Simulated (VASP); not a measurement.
# Al8GaN9 (P1) in VASP: single point with PBE0

Aim: the single point of Al8GaN9 with PBE0.

Program: VASP 6.6.1. These are calculated values, not measurements. Logs are shortened: lines on timing, memory, paths and dates and some standing lists are left out, and cuts for length are marked.

### 1 The cell of the first run

The typed cell holds 72 atoms: a = 9.443 Å, b = 9.444 Å, c = 10.031 Å, α = 90.01°, β = 90.00°, γ = 120.00°.

### 2 Single point, PBE0

POSCAR reads:

```
Al8GaN9
1.0
    9.4432756790     -0.0001589787     -0.0000364914
   -4.7217755191      8.1785998717     -0.0004482121
   -0.0000390149     -0.0005758664     10.0314171753
Al N Ga
32 36 4
Direct
    0.0017774427      0.0006876366     -0.0008628921
    0.1125515787      0.2230612991      0.2492435319
    0.0010321509      0.0002894396      0.5018475192
    0.1116767974      0.2229698586      0.7520502900
    1.0007775835      0.3347378681      0.0007910723
    0.1113684554      0.5569201124      0.2491653296
    0.1106734400      0.5558874818      0.7520121987
    0.9998653530      0.6675163912      1.0008809701
    0.1116631700      0.8894719648      0.2507301915
    1.0001754882      0.6680008038      0.5008388759
    0.1106176882      0.8892191358      0.7507144853
    0.3324704960      0.0009047576      0.0020197027
    0.4446641993      0.2232023142      0.2509009651
    0.3326574609      1.0012125983      0.4992856947
    0.4445911646      0.2236549014      0.7507857713
    0.3339781702      0.3340919999      1.0007465939
    0.4438943108      0.5550526727      0.2507077700
    0.3341000283      0.3339471286      0.5008296998
    0.4441648053      0.5551242104      0.7506774504
    0.3328361207      0.6662649056      1.0018737330
    0.4433218464      0.8892675763      0.2520193985
    0.3333747115      0.6665095321      0.4991439260
    0.7773248160      0.2239083988      0.2501689317
    0.6669798350      0.0006621774      0.5003232519
    0.7788170260      0.2248327021      0.7502568152
    0.6664474893      0.3348543466      1.0006905410
    0.7777860306      0.5553249439      0.2507973237
    0.6659995177      0.3342540852      0.5006395381
    0.7780886251      0.5559313563      0.7507471292
    0.6661297922      0.6652917749     -0.0007397947
    0.6664041636      0.6663968196      0.5018523959
    0.7791201908      0.8887770084      0.7492800695
    0.1113918332      0.2224625414      0.0577212446
    1.0062908438      0.0039008831      0.3114154390
    0.1143579032      0.2205617257      0.5616625864
    0.0001972033      0.0002497399      0.8082540257
    0.1109543991      0.5564542054      0.0583558619
    1.0006010790      0.3340510869      0.3025930715
    0.1141643384      0.5618849784      0.5611693743
    0.9999793489      0.3339429015      0.8092032886
    0.1107397462      0.8893502381      0.0594940314
    1.0000773203      0.6672065136      0.3089604881
    0.1115421336      0.8891988505      0.5594517620
   -0.0000848070      0.6674708604      0.8094939160
    0.4447967918      0.2232174598      0.0595176730
    0.3329874008      1.0011309079      0.3083789516
    0.4445002217      0.2227840570      0.5590531813
    0.3307244289      0.0034432610      0.8111433624
    0.4449789525      0.5560195774      0.0593242288
    0.3332161363      0.3338237312      0.3091150930
    0.4439250945      0.5558929868      0.5592955600
    0.3340026670      0.3341636273      0.8095987426
    0.4389739917      0.8867573316      0.0611990719
    0.3328642993      0.6661837734      0.3080875065
    0.4436958215      0.8890257847      0.5514378727
    0.3311097117      0.6618989641      0.8114766790
    0.7803026612      0.2285636468      0.0600975870
    0.6646632162      1.0037347945      0.3098666806
    0.7728313442      0.2209648267      0.5601825569
    0.6717617873      0.0030417522      0.8035337529
    0.7777248513      0.5562257115      0.0590923100
    0.6666392660      0.3341527002      0.3093899955
    0.7783008706      0.5559728186      0.5594498421
    0.6664901224      0.3340772762      0.8092947654
    0.7807618559      0.8863378155      0.0546843205
    0.6637064647      0.6610688335      0.3115238938
    0.7781539843      0.8893132255      0.5578981053
    0.6665205528      0.6667916996      0.8077528368
    0.0007034032      0.3342243115      0.4994787496
    0.4428914297      0.8885987413      0.7479468783
    0.6662663346      0.0008973510     -0.0009208941
    0.7783903939      0.8890131027      0.2505067535
```

INCAR.step1 reads:

```
SYSTEM = Al8GaN9
PREC     = Accurate       ! precision mode
ENCUT    = 520            ! plane-wave cutoff, eV
EDIFF    = 1E-5           ! SCF threshold, eV
ISMEAR   = -1             ! smearing method
SIGMA    = 0.025          ! smearing width, eV
LREAL    = Auto         
LASPH    = .TRUE.         ! aspherical terms in the spheres
NELM     = 100            ! most SCF steps
ALGO     = Normal         ! electronic algorithm
ISIF     = 2              ! what is computed and relaxed
LWAVE    = .TRUE.         ! write WAVECAR
LCHARG   = .FALSE.        ! write CHGCAR
NBANDS   = 206            ! bands
GGA      = PE             ! functional
LUSENCCL = .FALSE.
```

INCAR.step2 reads:

```
SYSTEM = Al8GaN9
PREC     = Accurate       ! precision mode
ENCUT    = 520            ! plane-wave cutoff, eV
EDIFF    = 1E-6           ! SCF threshold, eV
ISMEAR   = -1             ! smearing method
SIGMA    = 0.025          ! smearing width, eV
LREAL    = Auto         
LASPH    = .TRUE.         ! aspherical terms in the spheres
NELM     = 100            ! most SCF steps
ALGO     = Normal         ! electronic algorithm
ISIF     = 2              ! what is computed and relaxed
LWAVE    = .FALSE.        ! write WAVECAR
LCHARG   = .FALSE.        ! write CHGCAR
GGA      = PE             ! functional
LHFCALC  = .TRUE.         ! exact exchange
AEXX     = 0.25           ! exact-exchange fraction
PRECFOCK = Fast         
NBANDS   = 206            ! bands
ISTART   = 1            
LUSENCCL = .FALSE.
```

KPOINTS reads:

```
Automatic mesh
0
G
  1 1 1
  0 0 0
```

Potentials or basis: VASP PAW PBE potentials, release 64 (Al, N, Ga_d).

Command:

```
$ cat potpaw_PBE.64/Al/POTCAR potpaw_PBE.64/N/POTCAR potpaw_PBE.64/Ga_d/POTCAR > POTCAR
$ cp INCAR.step1 INCAR
$ mpirun -np 1 vasp_gam > vasp.out
$ cp INCAR.step2 INCAR
$ mpirun -np 1 vasp_gam > vasp.out
```

OUTCAR:

```text
SYSTEM = Al8GaN9
   PREC = Accurate
   ENCUT = 520
   EDIFF = 1E-6
   ISMEAR = -1
   LREAL = Auto
   LASPH = .TRUE.
   NELM = 100
   ISIF = 2
   GGA = PE
   LHFCALC = .TRUE.
   AEXX = 0.25
   PRECFOCK = Fast
   ISTART = 1

 ion  position               nearest neighbor table
   1  0.002  0.001  0.999-  65 1.89  41 1.90  33 1.91  36 1.91   4 3.07  11 3.08  32 3.10   2 3.10
                             9 3.10  72 3.11  12 3.12   8 3.14  16 3.14   5 3.16  30 3.17
   2  0.113  0.223  0.249-  34 1.90  38 1.90  50 1.90  33 1.92  16 3.08   5 3.09   1 3.10  69 3.10
                            18 3.11   3 3.12  17 3.13  13 3.14   9 3.15   6 3.16  23 3.17
   3  0.001  0.000  0.502-  35 1.90  43 1.90  67 1.91  34 1.91  32 3.07  11 3.08   4 3.10   9 3.10
                            72 3.11   2 3.12  14 3.13  10 3.13  18 3.15  24 3.16  31 3.16
   4  0.112  0.223  0.752-  36 1.91  52 1.91  40 1.91  35 1.91   1 3.07  16 3.09   5 3.09   3 3.10
                            18 3.11  69 3.12  19 3.14  15 3.14  11 3.15  32 3.15   7 3.15  25 3.15
   5  0.001  0.335  0.001-  57 1.90  37 1.90  33 1.91  40 1.92   7 3.08   6 3.08   4 3.09   2 3.09
                            23 3.10  25 3.10  20 3.13   8 3.15  16 3.15  26 3.16   1 3.16
   6  0.111  0.557  0.249-  38 1.90  54 1.91  42 1.91  37 1.91  20 3.07   8 3.08   5 3.08  22 3.10
                            69 3.10  10 3.11  21 3.14   9 3.14  27 3.14  17 3.15  23 3.15   2 3.16
   7  0.111  0.556  0.752-  56 1.90  40 1.90  44 1.91  39 1.92   5 3.08   8 3.09  20 3.10  10 3.11
                            69 3.11  22 3.12  25 3.13  70 3.14  29 3.14  11 3.15   4 3.15  19 3.15
   8  1.000  0.668  0.001-  37 1.91  41 1.91  61 1.91  44 1.92   6 3.08   7 3.09   9 3.09  27 3.10
                            29 3.10  11 3.10   1 3.14  30 3.14  12 3.14  26 3.15   5 3.15  20 3.15
   9  0.112  0.889  0.251-  34 1.90  46 1.90  42 1.91  41 1.92  14 3.08  12 3.08   8 3.09  10 3.09
[... 89 lines left out ...]
  72  0.778  0.889  0.251-  58 1.96  34 1.96  66 1.96  65 1.96  24 3.10   3 3.11  31 3.11   1 3.11
                            30 3.11

  LATTYP: Found a base centered monoclinic cell.
 ALAT       =    43.3332701394
 B/A-ratio  =     0.2179220643
 C/A-ratio  =     0.2314945805
 COS(beta)  =    -0.9260215200

  Lattice vectors:

 A1 = (   4.7215781897,   8.1795926258, -20.0633190541)
 A2 = (  -4.7216974893,   8.1797516045, -20.0632825627)
 A3 = (  -0.0000390149,  -0.0005758664,  10.0314171753)

Analysis of symmetry for initial positions (statically):
=====================================================================
 Subroutine PRICEL returns:
 Original cell was already a primitive cell.

 Routine SETGRP: Setting up the symmetry group for a
 base centered monoclinic supercell.

 Subroutine GETGRP returns: Found  1 space group operations
 (whereof  1 operations were pure point group operations)
 out of a pool of  4 trial point group operations.

The static configuration has the point symmetry C_1 .

Analysis of symmetry for dynamics (positions and initial velocities):
=====================================================================
 Subroutine PRICEL returns:
 Original cell was already a primitive cell.

 Routine SETGRP: Setting up the symmetry group for a
 base centered monoclinic supercell.

 Subroutine GETGRP returns: Found  1 space group operations
 (whereof  1 operations were pure point group operations)
 out of a pool of  4 trial point group operations.

The dynamic configuration has the point symmetry C_1 .

 Subroutine INISYM returns: Found  1 space group operations
 (whereof  1 operations are pure point group operations),
 and found     1 'primitive' translations

[... 204 lines left out ...]
   ISPIN  =      1    spin polarized calculation?
   LNONCOLLINEAR =      F non collinear calculations
   LSORBIT =      F    spin-orbit coupling
   LASPH  =      T    aspherical Exc in radial PAW
   ENCUT  =  520.0 eV  38.22 Ry    6.18 a.u.  17.56 17.56 18.65*2*pi/ulx,y,z
   NELM   =    100;   NELMIN=  2; NELMDL=  0     # of ELM steps
   EDIFF  = 0.1E-05   stopping-criterion for ELM
   LREAL  =      T    real-space projection
   EDIFFG = 0.1E-04   stopping-criterion for IOM
   NSW    =      0    number of steps for IOM
   IBRION =     -1    ionic relax: 0-MD 1-quasi-New 2-CG
   NFREE  =      0    steps in history (QN), initial steepest desc. (CG)
   ISIF   =      2    stress and relaxation
   ISYM   =      3    0-nonsym 1-usesym 2-fastsym
   POTIM  = 0.5000    time-step for ionic-motion
   TEBEG  =    0.0;   TEEND  =   0.0 temperature during run
   PSTRESS=    0.0 pullay stress
   NELECT =     328.0000    total number of electrons
   NUPDOWN=      -1.0000    fix difference up-down
   EMIN   =  10.00;   EMAX   =-10.00  energy-range for DOS
   EFERMI =   0.00;   METHOD = LEGACY
   ISMEAR =    -1;   SIGMA  =   0.03  broadening in eV -4-tet -1-fermi 0-gaus
   EFERMI_NEDOS =   21; number of points for ismear=-14 and -15
   IALGO  =     38    algorithm
   IMIX   =      1    mixing-type and parameters
     AMIX     =   0.40;   BMIX     =  1.00
     AMIX_MAG =   1.60;   BMIX_MAG =  1.00
  volume/ion in A,a.u.               =      10.76        72.61
  Fermi-wavevector in a.u.,A,eV,Ry     =   1.229267  2.322978 20.559727  1.511097
  Thomas-Fermi vector in A             =   2.364161
   LORBIT       =      0    0 simple, 1 ext, 2 COOP (PROOUT), +10 PAW based schemes
   GGA     = PE    functional components
   LHFCALC =     T    Hartree Fock is set to
   PRECFOCK=fast      Normal, Fast or Accurate (Low or Medium for compatibility)
   ENCUT4O =  -1.0   cutoff for four orbital integrals eV
   NKREDX  =     1    reduce k-point grid by
   NKREDY  =     1    reduce k-point grid by
   NKREDZ  =     1    reduce k-point grid by
   AEXX    =    0.2500 exact exchange contribution
   HFSCREEN=    0.0000 screening length (either q_TF or 0.3 A-1)
   HFSCREENC=   0.0000 screening length for correlation (either q_TF or 0.3 A-1)
   ENCUTFOCK=  -1.0 apply spherical cutoff to Coloumb kernel
   IVDW    =     0    specifies the selected vdW correction
   LEPSILON=     F    determine dielectric tensor
   LRPA    =     F    only Hartree local field effects (RPA)
 non-spin polarized calculation
  energy-cutoff  :      520.00
  volume of cell :      774.75
 maximum number of plane-waves:     10462
 NGX is ok and might be reduce to    70
  NGX = 36; NGY = 36; NGZ = 40

 number of electron     327.9999992 magnetization

 Free energy of the ion-electron system (eV)
  ---------------------------------------------------
  ext. energy  EPLUGINS =         0.00000000
  ---------------------------------------------------
  free energy    TOTEN  =      -648.94717159 eV

  energy without entropy =     -648.94717159  energy(sigma->0) =     -648.94717159

 E-fermi :   5.3003     XC(G=0):  -8.5859

 val. band max:        4.6696595548   @ k =   0.0000   0.0000   0.0000
 cond. band min:      10.4812557397   @ k =   0.0000   0.0000   0.0000
 fundamental gap:      5.8115961849
 Fermi energy:         5.3002976232

 k-point     1 :       0.0000    0.0000    0.0000
  band No.  band energies     occupation
      1     -12.0823      2.00000
      2     -11.3958      2.00000
      3     -11.3831      2.00000
      4     -11.2518      2.00000
      5     -11.2163      2.00000
      6     -11.1846      2.00000
[... 168 lines left out ...]
    175      12.5140      0.00000
    176      12.5330      0.00000
 [bands above 176 left out]

------------------------ aborting loop because EDIFF is reached ----------------------------------------

  FORCE on cell =-STRESS in cart. coord.  units (eV):
  Direction    XX          YY          ZZ          XY          YZ          ZX
  --------------------------------------------------------------------------------------
  -------------------------------------------------------------------------------------
  Total      -27.5096953    -27.5071651    -26.4971275      0.0200592      0.0031999      0.0010505
  in kB      -56.8900957    -56.8848631    -54.7961037      0.0414824      0.0066174      0.0021725
  external PRESSURE =     -56.1903542 kB  Pullay stress =       0.0000000 kB

 VOLUME and BASIS-vectors are now :
 -----------------------------------------------------------------------------
  energy-cutoff  :      520.00
  volume of cell :      774.75
      direct lattice vectors                 reciprocal lattice vectors
     9.443275679 -0.000158979 -0.000036491     0.105896487  0.061137536  0.000003922
    -4.721775519  8.178599872 -0.000448212     0.000002058  0.122271506  0.000007019
    -0.000039015 -0.000575866 10.031417175     0.000000385  0.000005686  0.099686813

 POSITION                                       TOTAL-FORCE (eV/Angst)
 -----------------------------------------------------------------------------------
      0.01350      0.00505     10.02276        -0.013444     -0.021761     -0.013708
      0.00960      1.82417      2.50016         0.000110      0.000857     -0.005978
      0.00836      0.00208      5.03424         0.022084      0.014291     -0.010254
      0.00175      1.82313      7.54403         0.011425     -0.009688     -0.020109
     -1.57321      2.73769      0.00779        -0.010238      0.007494      0.004342
     -1.57798      4.55467      2.49923         0.003444     -0.011071     -0.023327
[... 64 lines left out ...]
      6.28746      0.00666     10.02215         0.027144      0.004875     -0.006034
      3.15282      7.27061      2.51251         0.007050     -0.005109      0.001077
 -----------------------------------------------------------------------------------
    total drift:                               -0.010828     -0.004526     -0.066381

  FREE ENERGIE OF THE ION-ELECTRON SYSTEM (eV)
  ---------------------------------------------------
  free  energy   TOTEN  =      -648.9471715907 eV

  energy  without entropy=     -648.9471715907  energy(sigma->0) =     -648.94717159
```

Run time: 4 min. Hardware: 1 × NVIDIA H100 80GB with 1 thread of AMD EPYC 7R13 (Zen 3), shared host; peak memory 1.6 GiB.

Results:

```
Free energy            : -648.9472 eV
Pressure               : -5.6 GPa
Largest force          : 0.117 eV/Å
Band gap on the k mesh : 5.81 eV
```

Forces in eV/Å, atoms in the order of the input:
```
Al  -0.013 -0.022 -0.014
Al   0.000  0.001 -0.006
Al   0.022  0.014 -0.010
Al   0.011 -0.010 -0.020
Al  -0.010  0.007  0.004
Al   0.003 -0.011 -0.023
Al   0.014  0.007 -0.008
Al   0.002  0.001 -0.009
Al   0.005  0.017 -0.005
Al   0.013  0.012  0.000
Al  -0.001  0.015 -0.004
Al  -0.016 -0.009 -0.009
Al  -0.001 -0.006 -0.008
Al   0.014 -0.009 -0.020
Al  -0.013 -0.008 -0.004
Al  -0.004 -0.003 -0.016
Al   0.008 -0.007 -0.003
Al  -0.002 -0.017 -0.003
Al  -0.012 -0.006 -0.002
Al  -0.016 -0.007 -0.010
Al  -0.014  0.007 -0.003
Al  -0.012  0.025 -0.006
Al  -0.002  0.009 -0.019
Al  -0.036  0.006 -0.009
Al   0.005 -0.034 -0.020
Al   0.014  0.006  0.000
Al  -0.013 -0.008 -0.004
Al   0.002 -0.018 -0.007
Al  -0.002  0.003 -0.011
Al   0.014  0.025 -0.007
Al  -0.001 -0.010 -0.023
Al  -0.015  0.024  0.002
N    0.006 -0.001  0.012
N   -0.073 -0.045 -0.028
N   -0.073  0.041 -0.031
N    0.005 -0.002  0.009
N    0.006  0.004  0.012
N   -0.001  0.001  0.116
N    0.001 -0.085 -0.032
N   -0.004  0.006 -0.002
N    0.002  0.005  0.007
N    0.000  0.000  0.010
N   -0.008 -0.001  0.007
N    0.001 -0.003  0.009
N    0.001  0.001  0.009
N   -0.002 -0.003  0.008
N   -0.002  0.007  0.007
N    0.072 -0.045 -0.030
N    0.000  0.000  0.010
N   -0.002  0.004  0.004
N    0.002  0.001  0.010
N    0.002  0.005  0.010
N    0.073  0.041 -0.036
N    0.001 -0.003  0.012
N    0.002 -0.007  0.117
N   -0.003  0.081 -0.030
N   -0.006 -0.088 -0.027
N    0.076 -0.040 -0.035
N    0.074  0.047 -0.027
N   -0.077 -0.039  0.080
N   -0.006 -0.005  0.004
N    0.005  0.003  0.007
N   -0.003  0.002  0.012
N    0.003  0.004  0.010
N   -0.075  0.040  0.078
N    0.000  0.086 -0.026
N    0.006 -0.005  0.001
N    0.001 -0.007  0.007
Ga  -0.004 -0.005  0.016
Ga   0.018  0.011  0.005
Ga   0.027  0.005 -0.006
Ga   0.007 -0.005  0.001
```

Levels at points of the mesh, in eV from the valence-band top:
| k point | band 161 | band 162 | band 163 | band 164 | band 165 | band 166 | band 167 | band 168 |
| --- | --- | --- | --- | --- | --- | --- | --- | --- |
| (0.00, 0.00, 0.00) | -0.61 | -0.32 | -0.31 | 0.00 | 5.81 | 7.07 | 7.07 | 7.58 |

Caveat: the k points lie up to 0.77 Å⁻¹ apart; the PAW data sets were made with another functional, which shifts forces and pressure a little.
